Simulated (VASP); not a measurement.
# HfIn4SiO6 (C2) in VASP: single point with r2SCAN+rVV10

Aim: the single point of HfIn4SiO6 with r2SCAN+rVV10.

Program: VASP 6.6.1. These are calculated values, not measurements. Logs are shortened: lines on timing, memory, paths and dates and some standing lists are left out, and cuts for length are marked.

**1. The cell of the first run**

Symmetry: C2, No. 5, monoclinic system. The conventional cell has a = 5.355 Å, b = 9.275 Å, c = 7.424 Å, α = 90.00°, β = 104.23°, γ = 90.00°. Hf (site symmetry 2) has 6 O at 2.11 Å within 2.8 Å. Within 3.5 Å of In (site symmetry 2) lie 2 O at 2.63 Å and 6 In at 3.08 to 3.12 Å. Within 2.9 Å of In (site symmetry 2) lie 6 O at 2.20 Å. Within 3.5 Å of In (site symmetry 2) lie 2 O at 2.63 Å and 6 In at 3.04 to 3.12 Å. Within 3.5 Å of In (site symmetry 2) lie 2 O at 2.63 Å and 6 In at 3.04 to 3.12 Å. Si (site symmetry 2) has 6 O at 1.83 Å within 2.4 Å. Within 2.7 Å of O (site symmetry 1) lie 1 Si at 1.83 Å and 1 Hf at 2.11 Å and 2 In at 2.20 to 2.63 Å and 4 O at 2.43 to 2.67 Å. O (site symmetry 1) has 1 Si at 1.83 Å and 1 Hf at 2.11 Å and 2 In at 2.20 to 2.63 Å and 4 O at 2.43 to 2.67 Å within 2.7 Å.

**2. Single point, r2SCAN+rVV10**

File POSCAR:

```
HfIn4SiO6
1.0
    2.6773558255     -4.6373540190      0.0092121306
    2.6773558255      4.6373540190      0.0092121306
   -1.8494641445      0.0000000000      7.1903317235
Hf In Si O
1 4 1 6
Direct
    0.7882608371      0.2117391629      0.0000000000
    0.6212197311      0.3787802689      0.5000000000
    0.4548892711      0.5451107289      0.0000000000
    0.2854808579      0.7145191421      0.5000000000
    0.9579422037      0.0420577963      0.5000000000
    0.1215789996      0.8784210004      0.0000000000
    0.0623994946      0.1134002988      0.8641105316
    0.8865997012      0.9376005054      0.1358894684
    0.7939403321      0.5379876545      0.8641631648
    0.4620123455      0.2060596679      0.1358368352
    0.1551217112      0.6306054851      0.1357700912
    0.3693945149      0.8448782888      0.8642299088
```

File INCAR.step1:

```
PREC     = Accurate       # precision mode
ENCUT    = 520            # plane-wave cutoff, eV
ISMEAR   = -1             # smearing method
SIGMA    = 0.05           # smearing width, eV
LREAL    = False          # projectors in reciprocal space
LASPH    = True           # aspherical terms in the spheres
NELM     = 80             # most SCF steps
NBANDS   = 63             # bands
GGA      = PE             # functional
ALGO     = Normal         # electronic algorithm
EDIFF    = 1E-4           # SCF threshold, eV
LWAVE    = True           # write WAVECAR
LCHARG   = False          # write CHGCAR
```

File INCAR.step2:

```
PREC     = Accurate       # precision mode
ENCUT    = 520            # plane-wave cutoff, eV
EDIFF    = 1E-7           # SCF threshold, eV
ISMEAR   = -1             # smearing method
SIGMA    = 0.05           # smearing width, eV
LREAL    = False          # projectors in reciprocal space
LASPH    = True           # aspherical terms in the spheres
NELM     = 80             # most SCF steps
ALGO     = Normal         # electronic algorithm
ISIF     = 2              # what is computed and relaxed
LWAVE    = False          # write WAVECAR
LCHARG   = True           # write CHGCAR
METAGGA  = R2SCAN         # meta-GGA
LMIXTAU  = True         
LUSE_VDW = True         
IVDW_NL  = 2            
BPARAM   = 11.95        
CPARAM   = 0.0093       
LELF     = True           # ELF
LVHAR    = True         
NBANDS   = 63             # bands
ISTART   = 1
```

File KPOINTS:

```
regular mesh
0
Gamma
  4 4 3
```

Potentials or basis: VASP PAW PBE potentials, release 64 (Hf_pv, In_d, Si, O).

The run is started by

```sh
> cat potpaw_PBE.64/Hf_pv/POTCAR potpaw_PBE.64/In_d/POTCAR potpaw_PBE.64/Si/POTCAR potpaw_PBE.64/O/POTCAR > POTCAR
> cp INCAR.step1 INCAR
> mpirun -np 1 vasp_std > vasp.out
> cp INCAR.step2 INCAR
> mpirun -np 1 vasp_std > vasp.out
```

OUTCAR:

```text
PREC = Accurate
   ENCUT = 520
   EDIFF = 1E-7
   ISMEAR = -1
   LREAL = False
   LASPH = True
   NELM = 80
   ISIF = 2
   METAGGA = R2SCAN
   IVDW_NL = 2
   BPARAM = 11.95
   ISTART = 1

 ion  position               nearest neighbor table
   1  0.788  0.212  0.000-   7 2.11   8 2.11   9 2.11  10 2.11  11 2.11  12 2.11   3 3.09   3 3.09
                             6 3.09   6 3.09   6 3.09   3 3.09
   2  0.621  0.379  0.500-   9 2.63  10 2.63   5 3.08   5 3.08   4 3.08   4 3.08   4 3.11   5 3.12
                             3 4.02   3 4.02
   3  0.455  0.545  0.000-  11 2.20  12 2.20   9 2.20  10 2.20   7 2.20   8 2.20   6 3.09   1 3.09
                             1 3.09   6 3.09   6 3.09   1 3.09   5 4.01   5 4.01   2 4.02   2 4.02
   4  0.285  0.715  0.500-  11 2.63  12 2.63   5 3.04   2 3.08   2 3.08   2 3.11   5 3.12   5 3.12

   5  0.958  0.042  0.500-   7 2.63   8 2.63   4 3.04   2 3.08   2 3.08   4 3.12   4 3.12   2 3.12
                             3 4.01   3 4.01
   6  0.122  0.878  0.000-  11 1.83  12 1.83   9 1.83  10 1.83   7 1.83   8 1.83   3 3.09   1 3.09
                             1 3.09   1 3.09   3 3.09   3 3.09
   7  0.062  0.113  0.864-   6 1.83   1 2.11   3 2.20   5 2.63
   8  0.887  0.938  0.136-   6 1.83   1 2.11   3 2.20   5 2.63
   9  0.794  0.538  0.864-   6 1.83   1 2.11   3 2.20   2 2.63
  10  0.462  0.206  0.136-   6 1.83   1 2.11   3 2.20   2 2.63
  11  0.155  0.631  0.136-   6 1.83   1 2.11   3 2.20   4 2.63
  12  0.369  0.845  0.864-   6 1.83   1 2.11   3 2.20   4 2.63

  LATTYP: Found a base centered monoclinic cell.
 ALAT       =     5.3547433476
 B/A-ratio  =     1.7320546357
 C/A-ratio  =     1.3865049109
 COS(beta)  =    -0.2457732045

  Lattice vectors:

 A1 = (   2.6773558255,  -4.6373540190,   0.0092121306)
 A2 = (   2.6773558255,   4.6373540190,   0.0092121306)
 A3 = (  -1.8494641445,   0.0000000000,   7.1903317235)

Analysis of symmetry for initial positions (statically):
=====================================================================
 Subroutine PRICEL returns:
 Original cell was already a primitive cell.

 Routine SETGRP: Setting up the symmetry group for a
 base centered monoclinic supercell.

 Subroutine GETGRP returns: Found  2 space group operations
 (whereof  2 operations were pure point group operations)
 out of a pool of  4 trial point group operations.

The static configuration has the point symmetry C_2 .

Analysis of symmetry for dynamics (positions and initial velocities):
=====================================================================
 Subroutine PRICEL returns:
 Original cell was already a primitive cell.

 Routine SETGRP: Setting up the symmetry group for a
 base centered monoclinic supercell.

 Subroutine GETGRP returns: Found  2 space group operations
 (whereof  2 operations were pure point group operations)
 out of a pool of  4 trial point group operations.

The dynamic configuration has the point symmetry C_2 .

 Subroutine INISYM returns: Found  2 space group operations
 (whereof  2 operations are pure point group operations),
 and found     1 'primitive' translations

----------------------------------------------------------------------------------------

                                     Primitive cell

  volume of cell :     178.7061

  direct lattice vectors                    reciprocal lattice vectors
     2.677355825 -4.637354019  0.009212131     0.186586287 -0.107820106  0.047992869
     2.677355825  4.637354019  0.009212131     0.186586287  0.107820106  0.047992869
    -1.849464144  0.000000000  7.190331723    -0.000478102  0.000000000  0.138952667

  length of vectors
     5.354752224  5.354752224  7.424377948     0.220778018  0.220778018  0.138953489

  position of ions in fractional coordinates (direct lattice)
     0.788260837  0.211739163  0.000000000
     0.621219731  0.378780269  0.500000000
     0.454889271  0.545110729  0.000000000
     0.285480858  0.714519142  0.500000000
     0.957942204  0.042057796  0.500000000
     0.121579000  0.878421000  0.000000000
     0.062399495  0.113400299  0.864110532
     0.886599701  0.937600505  0.135889468
     0.793940332  0.537987655  0.864163165
     0.462012345  0.206059668  0.135836835
     0.155121711  0.630605485  0.135770091
     0.369394515  0.844878289  0.864229909

  ion indices of the primitive-cell ions
   primitive index   ion index
                 1           1
                 2           2
                 3           3
                 4           4
                 5           5
                 6           6
                 7           7
                 8           8
                 9           9
                10          10
                11          11
                12          12

----------------------------------------------------------------------------------------

 KPOINTS: regular mesh

Automatic generation of k-mesh.
 Grid dimensions read from file:
 generate k-points for:    4    4    3

 Generating k-lattice:

  Cartesian coordinates                     Fractional coordinates (reciprocal lattice)
     0.046646572 -0.026955026  0.011998217     0.250000000  0.000000000  0.000000000
     0.046646572  0.026955026  0.011998217     0.000000000  0.250000000  0.000000000
    -0.000159367  0.000000000  0.046317556     0.000000000  0.000000000  0.333333333

  Length of vectors
     0.055194505  0.055194505  0.046317830

  Shift w.r.t. Gamma in fractional coordinates (k-lattice)
     0.000000000  0.000000000  0.000000000

 Subroutine IBZKPT returns following result:
 ===========================================

 Found     17 irreducible k-points:

 Following reciprocal coordinates:
            Coordinates               Weight
  0.000000  0.000000  0.000000      1.000000
  0.250000  0.000000  0.000000      4.000000
  0.500000  0.000000  0.000000      2.000000
  0.250000  0.250000  0.000000      2.000000
  0.500000  0.250000  0.000000      4.000000
 -0.250000  0.250000  0.000000      2.000000
[... 9 lines left out ...]
 -0.250000  0.500000  0.333333      4.000000
 -0.250000 -0.250000  0.333333      2.000000
   k-points           NKPTS =     17   k-points in BZ     NKDIM =     17   number of bands    NBANDS=     63
   number of dos      NEDOS =    301   number of ions     NIONS =     12
   total plane-waves  NPLWV =  89600
   dimension x,y,z NGX =    40 NGY =   40 NGZ =   56
   dimension x,y,z NGXF=    80 NGYF=   80 NGZF=  112
   ions per type =               1   4   1   6
   NGX,Y,Z   is equivalent  to a cutoff of  12.42, 12.42, 12.54 a.u.
   NGXF,Y,Z  is equivalent  to a cutoff of  24.84, 24.84, 25.08 a.u.
 SYSTEM =  unknown system
   PREC   = accura    normal or accurate (medium, high low for compatibility)
   ISTART =      1    job   : 0-new  1-cont  2-samecut
   ICHARG =      0    charge: 1-file 2-atom 10-const
   ISPIN  =      1    spin polarized calculation?
   LNONCOLLINEAR =      F non collinear calculations
   LSORBIT =      F    spin-orbit coupling
   LASPH  =      T    aspherical Exc in radial PAW
   ENCUT  =  520.0 eV  38.22 Ry    6.18 a.u.   9.96  9.96 13.80*2*pi/ulx,y,z
   NELM   =     80;   NELMIN=  2; NELMDL=  0     # of ELM steps
   EDIFF  = 0.1E-06   stopping-criterion for ELM
   LREAL  =      F    real-space projection
   EDIFFG = 0.1E-05   stopping-criterion for IOM
   NSW    =      0    number of steps for IOM
   IBRION =     -1    ionic relax: 0-MD 1-quasi-New 2-CG
   NFREE  =      0    steps in history (QN), initial steepest desc. (CG)
   ISIF   =      2    stress and relaxation
   ISYM   =      2    0-nonsym 1-usesym 2-fastsym
   POTIM  = 0.5000    time-step for ionic-motion
   TEBEG  =    0.0;   TEEND  =   0.0 temperature during run
   PSTRESS=    0.0 pullay stress
   NELECT =     102.0000    total number of electrons
   NUPDOWN=      -1.0000    fix difference up-down
   EMIN   =  10.00;   EMAX   =-10.00  energy-range for DOS
   EFERMI =   0.00;   METHOD = LEGACY
   ISMEAR =    -1;   SIGMA  =   0.05  broadening in eV -4-tet -1-fermi 0-gaus
   EFERMI_NEDOS =   21; number of points for ismear=-14 and -15
   IALGO  =     38    algorithm
   IMIX   =      4    mixing-type and parameters
     AMIX     =   0.40;   BMIX     =  1.00
     AMIX_MAG =   1.60;   BMIX_MAG =  1.00
  volume/ion in A,a.u.               =      14.89       100.50
  Fermi-wavevector in a.u.,A,eV,Ry     =   1.357985  2.566220 25.090831  1.844124
  Thomas-Fermi vector in A             =   2.484857
   LORBIT       =      0    0 simple, 1 ext, 2 COOP (PROOUT), +10 PAW based schemes
   METAGGA = R2SCAN    functional components
   LHFCALC =     F    Hartree Fock is set to
   AEXX    =    0.0000 exact exchange contribution
   IVDW_NL    =     2    kernel type
   BPARAM     =11.9500
   IVDW    =     0    specifies the selected vdW correction
   LEPSILON=     F    determine dielectric tensor
   LRPA    =     F    only Hartree local field effects (RPA)
 non-spin polarized calculation
  energy-cutoff  :      520.00
  volume of cell :      178.71
 maximum number of plane-waves:      4834
   NGX = 19   NGY = 19   NGZ = 27

 number of electron     101.9999992 magnetization

 Free energy of the ion-electron system (eV)
  ---------------------------------------------------
  ext. energy  EPLUGINS =         0.00000000
  ---------------------------------------------------
  free energy    TOTEN  =      -201.22947344 eV

  energy without entropy =     -201.22231384  energy(sigma->0) =     -201.22589364

 E-fermi :   7.8177     XC(G=0): -11.4029

 val. band max:        7.7687794453   @ k =  -0.2500   0.2500   0.3333
 cond. band min:       7.9746634641   @ k =  -0.2500  -0.0000   0.3333
 fundamental gap:      0.2058840188
 Fermi energy:         7.8176607414

 k-point     1 :       0.0000    0.0000    0.0000
  band No.  band energies     occupation
      1     -26.4702      2.00000
      2     -26.4698      2.00000
      3     -26.4377      2.00000
      4     -15.8888      2.00000
      5     -14.3242      2.00000
      6     -14.3166      2.00000
[... 1111 lines left out ...]
     62      13.2800      0.00000
     63      13.7208      0.00000

------------------------ aborting loop because EDIFF is reached ----------------------------------------

  FORCE on cell =-STRESS in cart. coord.  units (eV):
  Direction    XX          YY          ZZ          XY          YZ          ZX
  --------------------------------------------------------------------------------------
  -------------------------------------------------------------------------------------
  Total       -0.1746371     -0.1702499     -0.1247725      0.0000000      0.0000000      0.0023817
  in kB       -1.5656970     -1.5263637     -1.1186389      0.0000000      0.0000000      0.0213533
  external PRESSURE =      -1.4035666 kB  Pullay stress =       0.0000000 kB

 VOLUME and BASIS-vectors are now :
 -----------------------------------------------------------------------------
  energy-cutoff  :      520.00
  volume of cell :      178.71
      direct lattice vectors                 reciprocal lattice vectors
     2.677355825 -4.637354019  0.009212131     0.186586287 -0.107820106  0.047992869
     2.677355825  4.637354019  0.009212131     0.186586287  0.107820106  0.047992869
    -1.849464144  0.000000000  7.190331723    -0.000478102  0.000000000  0.138952667

 POSITION                                       TOTAL-FORCE (eV/Angst)
 -----------------------------------------------------------------------------------
      2.67736     -2.67354      0.00921        -0.000000      0.002388      0.000000
      1.75262     -1.12428      3.60438         0.000000     -0.000837      0.000000
      2.67736      0.41839      0.00921        -0.000000      0.001563      0.000000
      1.75262      1.98960      3.60438         0.000000     -0.001751      0.000000
      1.75262     -4.24728      3.60438         0.000000      0.003230      0.000000
      2.67736      3.50974      0.00921        -0.000000     -0.000661      0.000000
     -1.12746      0.23651      6.21486        -0.076220      0.136824      0.031705
      4.63271      0.23651      0.99390         0.076220      0.136824     -0.031705
      1.96781     -1.18694      6.22589        -0.083337     -0.135364      0.030284
      1.53744     -1.18694      0.98287         0.083337     -0.135364     -0.030284
      1.85257      2.20499      0.98347        -0.157556     -0.003426     -0.033216
      1.65268      2.20499      6.22529         0.157556     -0.003426      0.033216
 -----------------------------------------------------------------------------------
    total drift:                               -0.000000     -0.000068      0.000000

  FREE ENERGIE OF THE ION-ELECTRON SYSTEM (eV)
  ---------------------------------------------------
  free  energy   TOTEN  =      -201.2294734442 eV

  energy  without entropy=     -201.2223138366  energy(sigma->0) =     -201.22589364
```

It took 21 min on 1 thread of Intel Xeon Platinum 8488C (Sapphire Rapids), shared host; peak memory 0.74 GiB.

Results:

* Free energy: -201.2295 eV
* Pressure: -0.1 GPa
* Largest force: 0.162 eV/Å
* Band gap on the k mesh: zero (bands 51 and 52 overlap by 1.34 eV)

Forces on the atoms (eV/Å):
```
Hf   0.000  0.002  0.000
In   0.000 -0.001  0.000
In   0.000  0.002  0.000
In   0.000 -0.002  0.000
In   0.000  0.003  0.000
Si   0.000 -0.001  0.000
O   -0.076  0.137  0.032
O    0.076  0.137 -0.032
O   -0.083 -0.135  0.030
O    0.083 -0.135 -0.030
O   -0.158 -0.003 -0.033
O    0.158 -0.003  0.033
```

Caveat: the PAW data sets were made with another functional, which shifts forces and pressure a little; spin-orbit coupling is left out, which moves the levels of the heavy elements.

The gap in the log of VASP goes by the Fermi energy; the results here count the filled bands.